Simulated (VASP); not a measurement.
Computed with PBE GGA, VASP's PBE PAW potentials (set 64) (plane waves; VASP).

A VASP calculation is set up with these files.

**INCAR**
```
! general
SYSTEM=Ca
PREC  =Accurate
ENCUT =300
LREAL =.False.
LASPH =.True.

! electronic loop
EDIFF =1E-6
NELM  =100
ALGO  =Normal   ! blocked Davidson

! smearing
ISMEAR=0
SIGMA =0.3

! functional
GGA   =PE   ! PBE

! ions
ISIF  =2

! output
LWAVE =.False.
LCHARG=.False.
```

**POSCAR**
```
Ca
1
    0.0000000000     2.8333030000     2.8333030000
    2.8333030000     0.0000000000     2.8333030000
    2.8333030000     2.8333030000     0.0000000000
Ca
1
Direct
  0.0000000000   0.0000000000   0.0000000000
```

**KPOINTS**
```
K-points
0
G
  11 11 11
```

POTCAR, in this order: Ca_sv (PBE.64 set). Program: vasp_std.

Output

**OSZICAR**
```
       N       E                     dE             d eps       ncg     rms          rms(c)
DAV:   1     0.405021513014E+02    0.40502E+02   -0.39169E+03  1088   0.665E+02
DAV:   2    -0.115959502254E+01   -0.41662E+02   -0.41368E+02  1074   0.180E+02
DAV:   3    -0.193991180885E+01   -0.78032E+00   -0.77444E+00  1599   0.244E+01
DAV:   4    -0.195467125761E+01   -0.14759E-01   -0.14747E-01  1449   0.279E+00
DAV:   5    -0.195496474090E+01   -0.29348E-03   -0.29329E-03  1674   0.229E-01    0.221E+00
DAV:   6    -0.195214019652E+01    0.28245E-02   -0.12302E-02  1267   0.128E+00    0.136E+00
DAV:   7    -0.195434028327E+01   -0.22001E-02   -0.14693E-02  1224   0.148E+00    0.980E-02
DAV:   8    -0.195389563361E+01    0.44465E-03   -0.23982E-03  1202   0.518E-01    0.185E-02
DAV:   9    -0.195391357335E+01   -0.17940E-04   -0.15805E-04  1630   0.761E-02    0.989E-03
DAV:  10    -0.195391459067E+01   -0.10173E-05   -0.16219E-05  1302   0.472E-02    0.387E-03
DAV:  11    -0.195391425682E+01    0.33385E-06   -0.12308E-06  1321   0.130E-02
   1 F= -.19539143E+01 E0= -.19265568E+01  d E =-.547150E-01
```

**OUTCAR**
```
------------------------ aborting loop because EDIFF is reached ----------------------------------------
  FORCE on cell =-STRESS in cart. coord.  units (eV):
  Direction    XX          YY          ZZ          XY          YZ          ZX
  --------------------------------------------------------------------------------------
  Total       -0.3628817     -0.3628817     -0.3628817      0.0000000     -0.0000000      0.0000000
  in kB      -12.7810520    -12.7810520    -12.7810520      0.0000000     -0.0000000      0.0000000
  external PRESSURE =     -12.7810520 kB  Pullay stress =       0.0000000 kB
  volume of cell :       45.49
      direct lattice vectors                 reciprocal lattice vectors
     0.000000000  2.833303000  2.833303000    -0.176472478  0.176472478  0.176472478
     2.833303000  0.000000000  2.833303000     0.176472478 -0.176472478  0.176472478
     2.833303000  2.833303000  0.000000000     0.176472478  0.176472478 -0.176472478
 POSITION                                       TOTAL-FORCE (eV/Angst)
 -----------------------------------------------------------------------------------
      0.00000      0.00000      0.00000         0.000000      0.000000      0.000000
 -----------------------------------------------------------------------------------
    total drift:                               -0.000000     -0.000000      0.000000
  FREE ENERGIE OF THE ION-ELECTRON SYSTEM (eV)
  ---------------------------------------------------
  free  energy   TOTEN  =        -1.9539142568 eV

  energy  without entropy=       -1.8991992878  energy(sigma->0) =       -1.92655677
```
(Selected blocks of OUTCAR.)

At this cut-off the stress carries a Pulay error, which pulls relaxed volumes low.

The structure is fcc Ca from a computed database's entry, with the cell scaled on purpose, and the negative pressure shows that it is stretched; how this phase stands against other phases isn't given here. The cell was not relaxed at this level. The run is one of a series of settings (SIGMA = 0.3, KPOINTS 11×11×11 Γ-centred mesh against the base run), some of them coarse on purpose.
